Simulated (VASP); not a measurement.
# LaP (P4/nmm) in VASP: further runs, part 2 of 2

VASP 6.6.1. The steps go on from the part before.

## (4) Relaxation of cell and atoms, PBEsol

This run uses another cell than the first one, of 35.50 Å³/atom, 1.486 times its volume.

Contents of INCAR:

```
SYSTEM = LaP
PREC = Accurate ; ENCUT = 600
EDIFF = 1E-7 ; ISMEAR = 0
SIGMA = 0.05 ; LREAL = .False.
LASPH = .True. ; NELM = 100
ALGO = Normal ; ISIF = 3
LWAVE = .False. ; LCHARG = .False.
GGA = PS ; IBRION = 2
NSW = 80 ; EDIFFG = -0.01
```

Contents of KPOINTS:

```
Automatic mesh
0
Gamma
  6 6 6
  0 0 0
```

Contents of POSCAR:

```
LaP
1.0
    4.8302213225      0.0000000000      0.0000000000
    0.0000000000      4.8302213225      0.0000000000
    0.0000000000      0.0000000000      6.0864809280
La P
2 2
Direct
    0.5000000000      0.0000000000      0.2368000000
    0.0000000000      0.5000000000      0.7632000000
    0.0000000000      0.0000000000      0.0000000000
    0.5000000000      0.5000000000      0.0000000000
```

On the command line:

```sh
cat potpaw_PBE.64/La/POTCAR potpaw_PBE.64/P/POTCAR > POTCAR
mpirun -np 1 vasp_std > vasp.out
```

It took 58 min on 1 thread of Intel Xeon Platinum 8259CL at 2.50GHz (Skylake/Cascade Lake), shared host; peak memory 0.42 GiB.

The run converged. Its results:

| Quantity | Value |
| --- | --- |
| Free energy | -27.4305 eV |
| Relaxed volume | 23.82 Å³/atom |
| Relaxed cell | a = 5.161 Å, b = 5.161 Å, c = 3.577 Å, α = 90.00°, β = 90.00°, γ = 90.00° |
| Space group after relaxing (to 0.05 Å) | P4/nmm (No. 129) |
| Energy gained by relaxing | 686.5 meV/atom |
| Ionic steps | 26 |
| Pressure after relaxing | 0.0 GPa |
| Band gap on the k mesh | zero (band 16 reaches 8.65 eV, above the bottom of band 17 at 8.12 eV) |

Step by step:
```
step  energy change (eV)  largest force (eV/Å)  pressure (GPa)  volume (Å³)
   1              0.0000                1.0367           -1.02       142.00
   2             -0.4601                0.4386            0.68       137.12
   3             -1.3329                1.6198            5.59       119.42
   4             -1.5315                1.4154            3.30       120.59
   5             -1.6729                1.0425           -1.61       122.73
   6             -1.6830                1.1116           -0.59       122.35
   7             -1.7110                1.0946           -0.69       121.89
   8             -1.7938                1.0423           -0.88       120.54
   9             -1.9528                0.9315           -1.29       117.87
  10             -2.2396                0.6877           -1.99       112.62
  11             -2.6388                0.1535           -2.12       102.57
  12             -2.2630                0.2065            9.11        84.13
  13             -2.7207                0.0038           -0.29        96.76
  14             -2.7237                0.0636            0.09        95.60
  15             -2.7363                0.1007           -0.77        95.21
  16             -2.7438                0.0847           -0.38        95.40
  17             -2.7376                0.0276            1.46        93.32
  18             -2.7446                0.0570            0.12        94.85
  19             -2.7446                0.0579            0.09        94.88
  20             -2.7454                0.0367            0.01        95.03
  21             -2.7455                0.0040           -0.11        95.32
  22             -2.7456                0.0144           -0.03        95.19
  23             -2.7458                0.0177            0.18        95.11
  24             -2.7458                0.0038            0.09        95.14
  25             -2.7457                0.0045           -0.19        95.56
  26             -2.7459                0.0017           -0.01        95.27
```

Final structure:
```
La P
1.0
     5.16090    0.00000    0.00000
     0.00000    5.16090    0.00000
     0.00000    0.00000    3.57704
La P
2 2
Cartesian
  2.5804 0.0000 1.3148
  0.0000 2.5804 2.2623
  0.0000 0.0000 0.0000
  2.5804 2.5804 0.0000
```

Levels at points of the mesh, in eV from the Fermi level:
| k point | band 14 | band 15 | band 16 | band 17 | band 18 | band 19 |
| --- | --- | --- | --- | --- | --- | --- |
| (0.00, 0.00, 0.00) | -0.78 | -0.19 | -0.15 | -0.15 | 0.07 | 1.86 |
| (0.50, 0.00, 0.00) | -1.65 | -0.76 | -0.76 | 1.13 | 1.13 | 1.79 |
| (0.50, 0.50, 0.00) | -1.54 | -0.40 | -0.40 | 0.30 | 0.30 | 1.70 |
| (0.00, 0.00, 0.50) | -3.76 | -1.44 | -1.44 | 0.78 | 1.47 | 2.30 |
| (0.50, 0.00, 0.50) | -3.10 | -1.36 | -1.36 | 1.64 | 1.64 | 2.08 |
| (0.50, 0.50, 0.50) | -2.12 | -0.60 | -0.60 | 0.36 | 0.36 | 1.61 |

Caveat: the volume moved by over 15 % at a fixed basis, so the end points are rough; the PAW data sets were made with another functional, which shifts forces and pressure a little; spin-orbit coupling is left out, which moves the levels of the heavy elements.

## (5) Single point, PBEsol (volume scaled by 1.020)

Contents of INCAR:

```
PREC     = Accurate       # precision mode
ENCUT    = 520            # plane-wave cutoff, eV
EDIFF    = 1E-7           # SCF threshold, eV
ISMEAR   = 0              # smearing method
SIGMA    = 0.05           # smearing width, eV
LREAL    = False          # projectors in reciprocal space
LASPH    = True           # aspherical terms in the spheres
NELM     = 100            # most SCF steps
ALGO     = Normal         # electronic algorithm
ISIF     = 2              # what is computed and relaxed
LWAVE    = False          # write WAVECAR
LCHARG   = False          # write CHGCAR
GGA      = PS             # functional
NBANDS   = 24             # bands
```

Contents of KPOINTS:

```
regular mesh
0
Gamma
  6 6 8
```

Contents of POSCAR:

```
LaP
1.0
    5.1745537485      0.0000000000      0.0000000000
    0.0000000000      5.1745537485      0.0000000000
    0.0000000000      0.0000000000      3.6392748136
La P
2 2
Direct
    0.5000000000      0.0000000000      0.3603119848
    0.0000000000      0.5000000000      0.6396880152
    0.0000000000      0.0000000000      0.0000000000
    0.5000000000      0.5000000000      0.0000000000
```

On the command line:

```sh
cat potpaw_PBE.64/La/POTCAR potpaw_PBE.64/P/POTCAR > POTCAR
mpirun -np 1 vasp_std > vasp.out
```

Run time: 3 min. Hardware: 1 thread of Intel Xeon Platinum 8259CL at 2.50GHz (Skylake/Cascade Lake), shared host; peak memory 0.27 GiB.

The run converged. Its results:

```yaml
Free_energy: -27.4129 eV
Pressure: -1.1 GPa
Largest_force: 0.004 eV/Å
Band_gap_on_the_k_mesh: zero (band 16 reaches 8.46 eV, above the bottom of band 17 at 8.02 eV)
```

Forces in eV/Å, atoms in the order of the input:
```
La   0.000  0.000 -0.004
La   0.000  0.000  0.004
P    0.000  0.000  0.000
P    0.000  0.000  0.000
```

Stress tensor (GPa, compression positive):
```
-1.09  0.00  0.00
 0.00 -1.09  0.00
 0.00  0.00 -1.22
```

Levels at points of the mesh, in eV from the Fermi level:
| k point | band 13 | band 14 | band 15 | band 16 | band 17 | band 18 | band 19 | band 20 |
| --- | --- | --- | --- | --- | --- | --- | --- | --- |
| (0.00, 0.00, 0.00) | -1.83 | -0.65 | -0.11 | -0.11 | -0.03 | -0.01 | 1.89 | 2.10 |
| (0.50, 0.00, 0.00) | -1.61 | -1.61 | -0.78 | -0.78 | 1.18 | 1.18 | 1.78 | 1.78 |
| (0.50, 0.50, 0.00) | -1.44 | -1.44 | -0.41 | -0.41 | 0.40 | 0.40 | 1.70 | 1.70 |
| (0.00, 0.00, 0.50) | -3.61 | -3.61 | -1.36 | -1.36 | 0.85 | 1.48 | 2.27 | 2.44 |
| (0.50, 0.00, 0.50) | -2.99 | -2.99 | -1.35 | -1.35 | 1.66 | 1.66 | 2.09 | 2.09 |
| (0.50, 0.50, 0.50) | -2.13 | -2.13 | -0.59 | -0.59 | 0.42 | 0.42 | 1.65 | 1.65 |

Caveat: the cell differs from its parent crystal (volume scaled by 1.020); the PAW data sets were made with another functional, which shifts forces and pressure a little; spin-orbit coupling is left out, which moves the levels of the heavy elements.

## (6) The runs side by side

```tsv
task	cell	k mesh	cutoff (eV)	gap on the mesh (eV)	pressure (GPa)
single point	a = 5.151, b = 5.151, c = 3.600 Å, 4 atoms	6 × 6 × 8	520	none	0.0
single point	a = 5.159, b = 5.159, c = 3.580 Å, 4 atoms	6 × 6 × 6	520	none	0.0
relaxation of cell and atoms	relaxed from a = 4.830, b = 4.830, c = 6.086 Å, 4 atoms	6 × 6 × 6	600	none	0.0
single point	a = 5.175, b = 5.175, c = 3.639 Å, 4 atoms	6 × 6 × 8	520	none	-1.1
```

Alike in all rows: level PBEsol; potentials or basis VASP PAW PBE potentials, release 64 (La, P); no spin polarisation; smearing gaussian 0.05 eV.

Caveats: the PAW data sets were made with another functional, which shifts forces and pressure a little; spin-orbit coupling is left out, which moves the levels of the heavy elements; the volume moved by over 15 % at a fixed basis, so the end points are rough (some runs).

Absolute energies hang on the potentials; compare differences alone.
